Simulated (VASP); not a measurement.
**W₂C (space group P-3m1): computed properties**

All values below come from r2SCAN meta-GGA, VASP's PBE PAW potentials (set 64) (plane waves; VASP).

```yaml
space_group: P-3m1 (164)
cell: a = 3.052 Å, b = 3.052 Å, c = 4.659 Å, α = 90.00°, β = 90.00°, γ = 120.00°
volume_per_atom: 12.53 Å^3/atom
band gap (over mesh and band path): none (metal, semimetal or under 0.01 eV)
band_gap_with_spin_orbit_coupling: none (metallic)
density: 16.77 g/cm³
```

W₂C is modelled in the trigonal space group P-3m1 (No. 164), Pearson symbol hP3. Lattice parameters: a = b = 3.052 Å, c = 4.659 Å, α = β = 90.00°, γ = 120.00°. W on 2d is surrounded by 3 C at 2.126 Å and 12 W at 2.881–3.052 Å. C on 1a is surrounded by 6 W at 2.126 Å (octahedral). (Neighbours: up to the widest gap in distance over summed covalent radii, below 1.35, at either atom; cation-cation and far metal-metal contacts left out.)

Unless said otherwise, spin-orbit coupling is left out, though it shifts the bands of the heavy elements here.

The structure comes from a computed database's W2C entry (P-3m1); how it stands against other phases isn't given here. It was relaxed first. Symmetry was kept, so distortions that lower it aren't found.
